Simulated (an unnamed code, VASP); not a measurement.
# C ((8,0) graphene nanotube bundle): VASP beside the unnamed code

Wanted: the spread between two codes on one cell, functional and k mesh. The cell is taken from a series of runs on this material, whose earlier steps may have relaxed, scaled, displaced or heated it; both programs get it as it stands.

Program: the unnamed code. Level of theory: plane waves, with VASP 6.6.1 beside it; PBE with D4. Results are calculated unless marked as measured.

## Step 1: The starting structure

The cell holds 64 atoms: 64 C. Its edges and angles: a = 9.564 Å, b = 9.564 Å, c = 8.692 Å, α = 90.0°, β = 90.0°, γ = 120.0°. It derives from C (graphene). As first built, before any earlier steps moved the atoms or strained the cell (in the runner's words): graphene sheet (a = 2.46 A) rolled into an (8,0) tube of diameter 6.26 A, 2 periods, hexagonal bundle with 3.3 A between walls; every coordinate displaced by a Gaussian of 0.03 A. The structure's axis is c.

## Step 2: VASP: single point, PBE with D4

With cell and atoms fixed, the geometry can't cause a difference; cores, projectors, grids and the points listed under the comparison can.

Lines of VASP's logs that name or quote its potential files are left out.

Input file INCAR:

```
SYSTEM = C
PREC = Accurate
ENCUT = 600
EDIFF = 1E-06
NELM = 120
ISMEAR = 0
SIGMA = 0.025
LREAL = Auto
ALGO = Normal
GGA = PE
IVDW = 13
NBANDS = 176
LORBIT = 11
LWAVE = .FALSE.
LCHARG = .FALSE.
ISIF = 2
LASPH = .TRUE.
GGA_COMPAT = .FALSE.
KPAR = 8
```

Input file POSCAR:

```
C
1.0
    9.5643390000      0.0000000000      0.0000000000
   -4.7821690000      8.2829600000      0.0000000000
    0.0000000000      0.0000000000      8.6921240000
C
64
Direct
    0.3298950000      0.0021380000      0.1676300000
    0.3719600000      0.1383370000      0.0764530000
    0.3720010000      0.2659380000      0.1649890000
    0.2977630000      0.3482450000      0.0792250000
    0.3732710000      0.1492880000      0.4207890000
    0.3645780000      0.2684110000      0.3353060000
    0.1891390000      0.3768880000      0.1722550000
    0.0549330000      0.3505590000      0.0836610000
    0.2959760000      0.3486120000      0.4216950000
    0.1853710000      0.3727980000      0.3335280000
    0.8983200000      0.2608080000      0.1647860000
    0.7659460000      0.1424710000      0.0855630000
    0.0461500000      0.3506310000      0.4188550000
    0.9039600000      0.2709490000      0.3284190000
    0.6794030000      0.0037780000      0.1641350000
    0.6235060000      0.8559950000      0.0836730000
    0.7680590000      0.1401990000      0.4165950000
    0.6787210000      0.0033110000      0.3380850000
    0.6422750000      0.7340760000      0.1708790000
    0.7023630000      0.6513650000      0.0847260000
    0.6272190000      0.8560920000      0.4125440000
    0.6347640000      0.7360600000      0.3305330000
    0.8161050000      0.6286690000      0.1734010000
    0.9504140000      0.6453040000      0.0814690000
    0.7036660000      0.6527460000      0.4181580000
    0.8160290000      0.6253000000      0.3337330000
    0.1004850000      0.7327640000      0.1669170000
    0.2339050000      0.8616380000      0.0834850000
    0.9544880000      0.6553890000      0.4161100000
    0.0978870000      0.7385010000      0.3366140000
    0.2297800000      0.8581180000      0.4142150000
    0.3276350000      0.9996200000      0.3304870000
    0.3294470000      0.0014300000      0.6631230000
    0.3758760000      0.1427140000      0.5871320000
    0.3632700000      0.2641990000      0.6634100000
    0.3034800000      0.3482590000      0.5796470000
    0.3780670000      0.1448480000      0.9184180000
    0.3667570000      0.2655910000      0.8385220000
    0.1912690000      0.3783630000      0.6664820000
    0.0517430000      0.3514160000      0.5811790000
    0.3012810000      0.3485020000      0.9166950000
    0.1903580000      0.3818440000      0.8358240000
    0.9014410000      0.2721360000      0.6686090000
    0.7665670000      0.1454690000      0.5807180000
    0.0610440000      0.3558290000      0.9166000000
    0.8973860000      0.2667840000      0.8356580000
    0.6740720000      0.0000600000      0.6685720000
    0.6271700000      0.8520230000      0.5855190000
    0.7676420000      0.1402440000      0.9119090000
    0.6816110000      0.0094090000      0.8367770000
    0.6399850000      0.7386190000      0.6668620000
    0.7013060000      0.6536220000      0.5834130000
    0.6282010000      0.8520180000      0.9153880000
    0.6321170000      0.7318380000      0.8325830000
    0.8091260000      0.6238850000      0.6725820000
    0.9526960000      0.6430360000      0.5797050000
    0.7044030000      0.6525730000      0.9158160000
    0.8118350000      0.6281350000      0.8308150000
    0.0980850000      0.7319530000      0.6646140000
    0.2316900000      0.8557760000      0.5839530000
    0.9429390000      0.6473750000      0.9196170000
    0.0962720000      0.7390790000      0.8315870000
    0.2310760000      0.8568940000      0.9213760000
    0.3229280000      0.0039960000      0.8350510000
```

Input file KPOINTS:

```
Automatic mesh
0
Gamma
2 2 2
0 0 0
```

The projector-augmented-wave data sets are C (PBE family, release 64).

The run is started by

```sh
$ mpirun -np 8 vasp_std
```

The program printed:

```text
[banner, memory and clock lines left out]
running    8 mpi-ranks, on    1 nodes
[...]
|                                                                             |
|           W    W    AA    RRRRR   N    N  II  N    N   GGGG   !!!           |
|           W    W   A  A   R    R  NN   N  II  NN   N  G    G  !!!           |
|           W    W  A    A  R    R  N N  N  II  N N  N  G       !!!           |
|           W WW W  AAAAAA  RRRRR   N  N N  II  N  N N  G  GGG   !            |
|           WW  WW  A    A  R   R   N   NN  II  N   NN  G    G                |
|           W    W  A    A  R    R  N    N  II  N    N   GGGG   !!!           |
|                                                                             |
|     For optimal performance we recommend to set                             |
|       NCORE = 2 up to number-of-cores-per-socket                            |
|     NCORE specifies how many cores store one orbital (NPAR=cpu/NCORE).      |
|     This setting can greatly improve the performance of VASP for DFT.       |
|     The default, NCORE=1 might be grossly inefficient on modern             |
|     multi-core architectures or massively parallel machines. Do your        |
|     Unfortunately you need to use the default for GW and RPA                |
|     calculations (for HF NCORE is supported but not extensively tested      |
|     yet).                                                                   |
|                                                                             |

 LDA part: xc-table for (Slater+PW92), standard interpolation
 POSCAR, INCAR and KPOINTS ok, starting setup
[...]
entering main loop
       N       E                     dE             d eps       ncg     rms          rms(c)
DAV:   1     0.137184359926E+04    0.13718E+04   -0.13689E+05  2824   0.149E+03
DAV:   2    -0.464406967777E+03   -0.18363E+04   -0.17384E+04  3520   0.310E+02
DAV:   3    -0.607703356803E+03   -0.14330E+03   -0.14108E+03  3344   0.851E+01
DAV:   4    -0.611398427638E+03   -0.36951E+01   -0.36741E+01  3584   0.146E+01
[...]
DAV:  15    -0.572191147944E+03    0.88754E-05   -0.58640E-06  2928   0.693E-03    0.302E-03
DAV:  16    -0.572191146532E+03    0.14119E-05   -0.18351E-06  2368   0.348E-03    0.925E-04
DAV:  17    -0.572191146712E+03   -0.18007E-06   -0.20261E-07  2208   0.123E-03
   1 F= -.58137932E+03 E0= -.58137777E+03  d E =-.310866E-02
```

OUTCAR, selected parts (step 2):

```text
  Edisp (eV):   -9.18818

  Total      20.43345    36.34700   -54.58787    -3.72365     3.06366     0.77836
  in kB      47.54291    84.56930  -127.01070    -8.66389     7.12827     1.81103
  external pressure =        1.70 kB  Pullay stress =        0.00 kB

 POSITION                                       TOTAL-FORCE (eV/Angst)
 -----------------------------------------------------------------------------------
      3.14500      0.01771      1.45706         0.350708     -0.448213      0.013036
      2.89600      1.14584      0.66454         0.304808      2.574545      3.515027
      2.28618      2.20275      1.43410        -2.240798      0.923955      0.026953
      1.18254      2.88450      0.68863         2.106632     -0.411678      2.183365
      2.85617      1.23655      3.65755         1.613374     -2.198902     -0.834687
      2.20336      2.22324      2.91452         0.348298      0.119477     -1.266203
      0.00665      3.12175      1.49726         0.590369     -0.035657     -1.740736
     -1.15103      2.90367      0.72719        -1.688649     -0.674676     -0.447798
      1.16369      2.88754      3.66543         1.150803     -0.014767     -2.709640
     -0.00983      3.08787      2.89907        -0.462680      0.808437      1.467118
      7.34461      2.16026      1.43234         1.592243      2.993213      0.610764
      6.64445      1.18008      0.74372         0.355226      1.178097     -3.247442
     -1.23538      2.90426      3.64074         1.163156      0.269492     -1.420334
      7.35006      2.24426      2.85466        -1.538374     -1.606434      1.039072
[...]
-----------------------------------------------------------------------------------
    total drift:                                0.000259      0.004722      0.000900

  FREE ENERGIE OF THE ION-ELECTRON SYSTEM (eV)
  ---------------------------------------------------
  free  energy   TOTEN  =      -581.3793217624 eV

  energy  without entropy=     -581.3762131026  energy(sigma->0) =     -581.37776743

[... 2 further parts left out ...]
```

Dispersion corrections of this kind ignore metallic screening and tend to overbind metals.

## Step 3: unnamed code: single point, PBE with D4

The unnamed code runs on its default PAW (the set named soft_2) files.

The same cell, functional, mesh and smearing now go to the unnamed code, which takes its cutoff from its data sets.

Input file input.yaml:

```yaml
crystal:
  lattice:
    - [9.564338560097, 0.0, 0.0]
    - [-4.782169280048498, 8.28296016343908, 0.0]
    - [0.0, 0.0, 8.692123772703654]
  atoms:
    - { symbol: C, position: [0.329894645947359, 0.002137718461345243, 0.16762985363411453] }
    - { symbol: C, position: [0.3719601457147232, 0.13833701002366824, 0.07645261073950406] }
    - { symbol: C, position: [0.37200102381986033, 0.26593770594822375, 0.16498923304161306] }
    - { symbol: C, position: [0.29776264199810715, 0.34824472444957866, 0.07922516235622726] }
    - { symbol: C, position: [0.3732710800547104, 0.14928757527043707, 0.42078917629192497] }
    - { symbol: C, position: [0.3645784650064021, 0.2684113705541962, 0.3353060485648639] }
    - { symbol: C, position: [0.1891388648031538, 0.3768879886591094, 0.1722549056370707] }
    - { symbol: C, position: [0.054933295376458344, 0.3505588023425251, 0.08366090892089993] }
    - { symbol: C, position: [0.2959755506876095, 0.34861196357968743, 0.42169455463312155] }
    - { symbol: C, position: [0.18537090344687354, 0.3727977170473583, 0.33352836143064307] }
    - { symbol: C, position: [0.8983201082053012, 0.2608078543066183, 0.16478634045780766] }
    - { symbol: C, position: [0.7659462280899741, 0.14247071770871175, 0.08556260247430596] }
    - { symbol: C, position: [0.04614950910497861, 0.35063084115813886, 0.418855074745444] }
    - { symbol: C, position: [0.9039596129097274, 0.27094874476618425, 0.32841935484066875] }
    - { symbol: C, position: [0.6794033558537381, 0.0037779027836002863, 0.16413499194968928] }
    - { symbol: C, position: [0.6235064626397046, 0.8559946898864469, 0.08367295224435753] }
    - { symbol: C, position: [0.7680588188629506, 0.1401990297399393, 0.4165950431613036] }
    - { symbol: C, position: [0.6787208748215936, 0.0033105905966656583, 0.33808511129222946] }
    - { symbol: C, position: [0.6422749484865179, 0.7340760516278904, 0.17087933311859527] }
    - { symbol: C, position: [0.7023633837801025, 0.6513647288187029, 0.08472595593844529] }
    - { symbol: C, position: [0.6272188119016664, 0.8560916331221812, 0.4125442895057402] }
    - { symbol: C, position: [0.6347641876058808, 0.7360602394213119, 0.33053278379340795] }
    - { symbol: C, position: [0.8161051128604923, 0.628669206048169, 0.173401414469767] }
    - { symbol: C, position: [0.9504141401585965, 0.6453040320049112, 0.08146852621718555] }
    - { symbol: C, position: [0.703665885648734, 0.6527459365096274, 0.4181580230670582] }
    - { symbol: C, position: [0.8160292695622984, 0.6252997816899197, 0.33373257049800303] }
    - { symbol: C, position: [0.10048476085831798, 0.7327635975653161, 0.16691656764075238] }
    - { symbol: C, position: [0.23390514692403472, 0.8616381573784538, 0.08348462783195398] }
    - { symbol: C, position: [0.954487819630291, 0.6553891257592299, 0.4161101447400633] }
    - { symbol: C, position: [0.0978866120001012, 0.7385007114464236, 0.3366143827025001] }
    - { symbol: C, position: [0.22977950835767216, 0.8581181516269107, 0.41421492565896345] }
    - { symbol: C, position: [0.32763518762799104, 0.9996204181265386, 0.3304873004645023] }
    - { symbol: C, position: [0.3294469111095316, 0.0014303826379202227, 0.6631225288828141] }
    - { symbol: C, position: [0.3758757643988736, 0.1427142676588095, 0.5871318842534374] }
    - { symbol: C, position: [0.36327032627489714, 0.26419868031678617, 0.6634103119290675] }
    - { symbol: C, position: [0.30347974250289833, 0.34825948667377243, 0.5796473093201704] }
    - { symbol: C, position: [0.378067301542776, 0.14484760888060225, 0.9184175577311001] }
    - { symbol: C, position: [0.3667568608110346, 0.2655910461755302, 0.8385215030994738] }
    - { symbol: C, position: [0.1912688604615827, 0.3783625407257542, 0.666481555665136] }
    - { symbol: C, position: [0.051742904688709776, 0.35141627058797353, 0.5811785038186144] }
    - { symbol: C, position: [0.301281095919807, 0.34850226474135304, 0.9166946567495016] }
    - { symbol: C, position: [0.19035807741493993, 0.38184379765147547, 0.8358236665496647] }
    - { symbol: C, position: [0.9014406961687249, 0.27213551697605076, 0.6686094593883762] }
    - { symbol: C, position: [0.76656704350279, 0.14546937278668615, 0.5807176525494184] }
    - { symbol: C, position: [0.06104438810117213, 0.3558292125777478, 0.9165999731429814] }
    - { symbol: C, position: [0.8973863126930175, 0.26678351075248946, 0.8356581619057438] }
    - { symbol: C, position: [0.6740718792508437, 5.981593752932358e-05, 0.6685723176376827] }
    - { symbol: C, position: [0.6271701337936859, 0.8520232165557767, 0.5855186375242711] }
    - { symbol: C, position: [0.767642279838422, 0.14024373839399745, 0.9119087098945236] }
    - { symbol: C, position: [0.6816108939386276, 0.009408566348591886, 0.8367767447959518] }
    - { symbol: C, position: [0.639985210910028, 0.7386187436734019, 0.6668618222342473] }
    - { symbol: C, position: [0.7013063877143232, 0.6536219853628785, 0.5834126630658036] }
    - { symbol: C, position: [0.6282008769789663, 0.8520182169999135, 0.9153879076086655] }
    - { symbol: C, position: [0.6321173949379348, 0.7318384149304594, 0.8325832875904876] }
    - { symbol: C, position: [0.8091258877872317, 0.6238845684961635, 0.6725816686315846] }
    - { symbol: C, position: [0.9526961838551363, 0.6430356376924724, 0.5797053949587359] }
    - { symbol: C, position: [0.704402820777417, 0.6525732388927163, 0.9158162909123555] }
    - { symbol: C, position: [0.8118347940922015, 0.6281350915868916, 0.8308154937546878] }
    - { symbol: C, position: [0.09808531534624984, 0.731953286043863, 0.6646143790923241] }
    - { symbol: C, position: [0.2316901132677682, 0.8557763150614328, 0.5839532055099869] }
    - { symbol: C, position: [0.942939296543938, 0.6473749470801363, 0.919616530328637] }
    - { symbol: C, position: [0.09627192979497554, 0.7390789043154656, 0.8315870020612437] }
    - { symbol: C, position: [0.2310759776419849, 0.8568941942447064, 0.9213763579727561] }
    - { symbol: C, position: [0.32292788436865905, 0.0039964428868523375, 0.8350508871521546] }
kpoints:
  mp_grid:
    grid: [2, 2, 2]
hamiltonian:
  xc: pbe
  dispersion: d4
scf:
  occupations:
    method: gaussian
    width: 0.025
output:
  forces: true
  stress: true
  eigenvalues: true
```

The run is started by

```sh
$ python curve.py
```

This run, without the script's others, took 22 s on 4 threads of Arm Neoverse V2, shared host.

## Step 4: Side by side

Known differences besides the potentials themselves: the unnamed code takes its cutoff from its data sets, VASP runs at 600 eV. Total energies have different zeros and are not compared.

Compared:

| quantity | unnamed code | VASP | difference |
| --- | --- | --- | --- |
| pressure (GPa) | 0.15 | 0.17 | -0.02 |

Forces on 9 of the 64 atoms, those with the largest forces and the largest differences (eV/Å; atoms numbered as in POSCAR):

| atom | unnamed code x, y, z | VASP x, y, z |
| --- | --- | --- |
| C2 | 0.294, 2.570, 3.523 | 0.305, 2.575, 3.515 |
| C12 | 0.369, 1.163, -3.219 | 0.355, 1.178, -3.247 |
| C18 | -0.703, -2.248, -3.690 | -0.717, -2.250, -3.715 |
| C35 | 0.877, 0.377, 3.368 | 0.883, 0.392, 3.396 |
| C42 | 3.105, 0.216, -3.446 | 3.111, 0.232, -3.466 |
| C45 | -5.330, -1.910, 2.169 | -5.358, -1.906, 2.174 |
| C48 | -1.837, 2.938, -2.312 | -1.854, 2.938, -2.336 |
| C49 | 0.685, 5.247, 5.615 | 0.675, 5.259, 5.643 |
| C50 | -1.134, -7.981, -4.266 | -1.147, -8.001, -4.275 |

The forces differ by 13 meV/Å r.m.s., which is 0.7 % of the r.m.s. force of 1.825 eV/Å (both taken over all components). Where the cell holds vacuum, a pressure given here is an average over it and none of the material.

## Step 5: Outcome

- r.m.s. force difference (single point, PBE with D4): 0.69 % of the r.m.s. force

The r.m.s. force difference is 0.69 % of the r.m.s. force (single point, PBE with D4), within the 3 % picked in this series as the mark of a large difference. How closely two codes agree says nothing of how well the functional describes the real material.

[Lines on the potential files, build, host, timing and source positions are cut from VASP's logs without a mark.]

[Logs are printed without paths, hosts, clocks, repeated set-up lines and the standing remarks that a program may print on its own settings, such as how far it seeks lower states.]

[Hosts, paths, dates, database ids (printed as entryN), source tags and the programs' standing remarks are cut or masked in the printed files.]

[VASP runs that did not converge can be left out without a line of their own.]
